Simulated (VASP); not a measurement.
# ZnH₂O: training a force field on the fly

ZnH₂O, molecule in box, 4 atoms in the cell. PBE, machine-learned force field trained on the fly; PAW potentials O, Zn, H (PBE set).

## Input

INCAR.step1:
```
SYSTEM = ZnH2O
PREC = Normal
ENCUT = 400
EDIFF = 1E-5
LREAL = .FALSE.
ALGO = Fast
NELMIN = 4
NELM = 100
ISYM = 0
ISMEAR = 0
SIGMA = 0.05
LWAVE = .FALSE.
LCHARG = .FALSE.
IBRION = 0
ISIF = 2
TEBEG = 300
POTIM = 0.7
RANDOM_SEED = 58216 0 0
MDALGO = 1
ANDERSEN_PROB = 0.1
NSW = 160
ML_LMLFF = .TRUE.
ML_MODE = train
ML_CTIFOR = 1E-6
ML_WTSIF = 1E-10
ML_NMDINT = 1
ML_ICRITERIA = 0
```

INCAR.step2:
```
SYSTEM = ZnH2O
PREC = Normal
ENCUT = 400
EDIFF = 1E-5
LREAL = .FALSE.
ALGO = Fast
NELMIN = 4
NELM = 100
ISYM = 0
ISMEAR = 0
SIGMA = 0.05
LWAVE = .FALSE.
LCHARG = .FALSE.
IBRION = 0
ISIF = 2
TEBEG = 180
POTIM = 0.7
RANDOM_SEED = 997310 0 0
MDALGO = 3
LANGEVIN_GAMMA = 10 10 10
NSW = 2000
TEEND = 375
ML_LMLFF = .TRUE.
ML_MODE = train
ML_CTIFOR = 0.02
ML_WTSIF = 1E-10
ML_NMDINT = 2
```

INCAR.step3:
```
SYSTEM = ZnH2O
PREC = Normal
ENCUT = 400
EDIFF = 1E-5
LREAL = .FALSE.
ALGO = Fast
NELMIN = 4
NELM = 100
ISYM = 0
ISMEAR = 0
SIGMA = 0.05
LWAVE = .FALSE.
LCHARG = .FALSE.
ML_LMLFF = .TRUE.
ML_MODE = refit
```

INCAR.step4:
```
SYSTEM = ZnH2O
PREC = Normal
ENCUT = 400
ISYM = 0
ISMEAR = 0
SIGMA = 0.05
LWAVE = .FALSE.
LCHARG = .FALSE.
ML_LMLFF = .TRUE.
ML_MODE = run
NWRITE = 2
IBRION = -1
NSW = 0
```

INCAR.step5:
```
SYSTEM = ZnH2O
PREC = Normal
ENCUT = 400
EDIFF = 1E-5
LREAL = .FALSE.
ALGO = Fast
NELMIN = 4
NELM = 100
ISYM = 0
ISMEAR = 0
SIGMA = 0.05
LWAVE = .FALSE.
LCHARG = .FALSE.
```

INCAR.step6:
```
SYSTEM = ZnH2O
PREC = Normal
ENCUT = 400
ISYM = 0
ISMEAR = 0
SIGMA = 0.05
LWAVE = .FALSE.
LCHARG = .FALSE.
ML_LMLFF = .TRUE.
ML_MODE = run
NWRITE = 0
IBRION = 2
NSW = 300
EDIFFG = -2E-4
ISIF = 2
```

KPOINTS:
```
k-points
0
Gamma
  1 1 1
```

POSCAR.step1:
```
ZnH2O
1.0
    8.5000000000      0.0000000000      0.0000000000
    0.0000000000     10.0000000000      0.0000000000
    0.0000000000      0.0000000000      8.5000000000
O Zn H
1 1 2
Direct
    0.5404941200      0.3862300100      0.5817588200
    0.5039764700      0.5431900000      0.4915117700
    0.4595058800      0.3198200000      0.5761823500
    0.4842000000      0.6801800000      0.4182411800
```

Commands (each step's output is kept before the next begins):
```
cat potpaw_PBE.64/O/POTCAR potpaw_PBE.64/Zn/POTCAR potpaw_PBE.64/H/POTCAR > POTCAR
cp INCAR.step1 INCAR
cp POSCAR.step1 POSCAR
mpirun -np 4 vasp_gam > vasp.out
cp ML_ABN ../ML_AB
cp CONTCAR POSCAR
cp ../ML_AB ML_AB
cp INCAR.step2 INCAR
mpirun -np 4 vasp_gam > vasp.out
cp ML_ABN ../ML_AB
cp CONTCAR POSCAR
cp ../ML_AB ML_AB
cp INCAR.step3 INCAR
mpirun -np 4 vasp_gam > vasp.out
cp ML_FFN ../ML_FF
cp ../ML_FF ML_FF
rm ML_AB
cp INCAR.step4 INCAR
mpirun -np 4 vasp_gam > vasp.out
cp INCAR.step5 INCAR
mpirun -np 4 vasp_gam > vasp.out
cp INCAR.step6 INCAR
mpirun -np 4 vasp_gam > vasp.out
cp CONTCAR ../POSCAR.min
cp CONTCAR POSCAR
cp INCAR.step5 INCAR
mpirun -np 4 vasp_gam > vasp.out
cp INCAR.step4 INCAR
mpirun -np 4 vasp_gam > vasp.out
```

## Result

- Force error of the fit (eV/Å): 0.050
- Energy error of the fit (eV/atom): 0.0012

The training runs are MD at 180 to 375 K, 1.5 ps in all.

Between the relaxed minimum and a frame of the training run, the force field gives 0.224 eV and DFT 0.069 eV.

So the force field is off by 0.15 eV there.

ML_LOGFILE.step1:
```
# STATUS This line describes the overall status of each step.
# STATUS
# STATUS nstep ..... MD time step or input structure counter
# STATUS state ..... One-word description of step action
# STATUS             - "accurate"  (1) : Errors are low, force field is used
# STATUS             - "threshold" (2) : Errors exceeded threshold, structure is sampled from ab initio
# STATUS             - "learning"  (3) : Stored configurations are used for training force field
# STATUS             - "critical"  (4) : Errors are high, ab initio sampling and learning is enforced
# STATUS             - "predict"   (5) : Force field is used in prediction mode only, no error checking
# STATUS             - "predfast"  (6) : Prediction mode only, no error checking, no error estimates
# STATUS             - "interval"  (7) : Errors exceeded threshold, but too close to last sampling (ML_NMDINT)
# STATUS is ........ Integer representation of above one-word description (integer in parenthesis)
# STATUS doabin .... Perform ab initio calculation (T/F)
# STATUS iff ....... Force field available (T/F, False after startup hints to possible convergence problems)
[... 34 lines left out ...]
BEEF                  157   6.15527803E-06   3.14066456E-03   1.56071746E-03   1.00000000E-06   3.15874161E-02   1.50682996E-02
BEEF                  158   6.58266833E-06   3.54395367E-03   1.83565258E-03   1.00000000E-06   3.28493182E-02   1.55956779E-02
BEEF                  159   7.28295947E-06   4.01932044E-03   2.09749941E-03   1.00000000E-06   3.40772493E-02   1.61189596E-02
BEEF                  160   6.51657475E-06   3.59245698E-03   1.90071274E-03   1.00000000E-06   3.31037431E-02   1.57543965E-02
ERR                   157   7.70420990E-05   1.13102057E-02   1.20682174E+00
ERR                   158   7.66166939E-05   1.13122723E-02   1.20809960E+00
ERR                   159   7.59698744E-05   1.13045115E-02   1.20843129E+00
ERR                   160   7.66156006E-05   1.12903699E-02   1.20285062E+00
```

ML_LOGFILE.step2:
```
# STATUS This line describes the overall status of each step.
# STATUS
# STATUS nstep ..... MD time step or input structure counter
# STATUS state ..... One-word description of step action
# STATUS             - "accurate"  (1) : Errors are low, force field is used
# STATUS             - "threshold" (2) : Errors exceeded threshold, structure is sampled from ab initio
# STATUS             - "learning"  (3) : Stored configurations are used for training force field
# STATUS             - "critical"  (4) : Errors are high, ab initio sampling and learning is enforced
# STATUS             - "predict"   (5) : Force field is used in prediction mode only, no error checking
# STATUS             - "predfast"  (6) : Prediction mode only, no error checking, no error estimates
# STATUS             - "interval"  (7) : Errors exceeded threshold, but too close to last sampling (ML_NMDINT)
# STATUS is ........ Integer representation of above one-word description (integer in parenthesis)
# STATUS doabin .... Perform ab initio calculation (T/F)
# STATUS iff ....... Force field available (T/F, False after startup hints to possible convergence problems)
[... 34 lines left out ...]
BEEF                 1997   4.56321511E-05   6.51292585E-03   3.10758409E-03   2.00000000E-02   2.87254110E-02   1.74331004E-02
BEEF                 1998   4.67808962E-05   6.87972983E-03   3.25821752E-03   2.00000000E-02   2.87809067E-02   1.79998848E-02
BEEF                 1999   4.79703103E-05   7.20825125E-03   3.39416948E-03   2.00000000E-02   2.87318308E-02   1.85227715E-02
BEEF                 2000   4.85045360E-05   6.69654460E-03   3.18515594E-03   2.00000000E-02   2.89817642E-02   1.81978022E-02
ERR                   690   8.64724549E-05   1.10946296E-02   1.25809147E+00
ERR                   873   7.54950256E-05   1.09975596E-02   1.26276440E+00
ERR                  1333   8.00878221E-05   1.13998916E-02   1.26179215E+00
ERR                  2000   8.33518244E-05   1.08390874E-02   1.26773742E+00
```

ML_LOGFILE.step3:
```
# STATUS This line describes the overall status of each step.
# STATUS
# STATUS nstep ..... MD time step or input structure counter
# STATUS state ..... One-word description of step action
# STATUS             - "accurate"  (1) : Errors are low, force field is used
# STATUS             - "threshold" (2) : Errors exceeded threshold, structure is sampled from ab initio
# STATUS             - "learning"  (3) : Stored configurations are used for training force field
# STATUS             - "critical"  (4) : Errors are high, ab initio sampling and learning is enforced
# STATUS             - "predict"   (5) : Force field is used in prediction mode only, no error checking
# STATUS             - "predfast"  (6) : Prediction mode only, no error checking, no error estimates
# STATUS             - "interval"  (7) : Errors exceeded threshold, but too close to last sampling (ML_NMDINT)
# STATUS is ........ Integer representation of above one-word description (integer in parenthesis)
# STATUS doabin .... Perform ab initio calculation (T/F)
# STATUS iff ....... Force field available (T/F, False after startup hints to possible convergence problems)
[... 20 lines left out ...]
# BEEF bee_ave_stress ... Bayesian error estimate of stresses (average) (kB)
# BEEF              nstep       bee_energy    bee_max_force    bee_ave_force        threshold   bee_max_stress   bee_ave_stress
# BEEF                  2                3                4                5                6                7                8
# SPRSC This line shows the results of sparsification regarding the number
# SPRSC of reference structures and local reference configurations.
# SPRSC
STATUS                  0  learning  3      T      F         0         0
STATUS                  1  accurate  1      F      T         1         1
SPRSC                   0       193       193 O         54        54 Zn        52        52 H         92        92
ERR                     0   1.15316199E-03   5.00968360E-02   6.13612840E-01
```

Limits: the nuclei move classically; the refit leaves out ML_WTSIF, which the training sets, so it also fits the stress of the vacuum and its force errors grow; set it there too.

VASP 6.6.1 took 219 s on 4 cores (Intel Xeon 6975P-C (Granite Rapids)), a shared host.
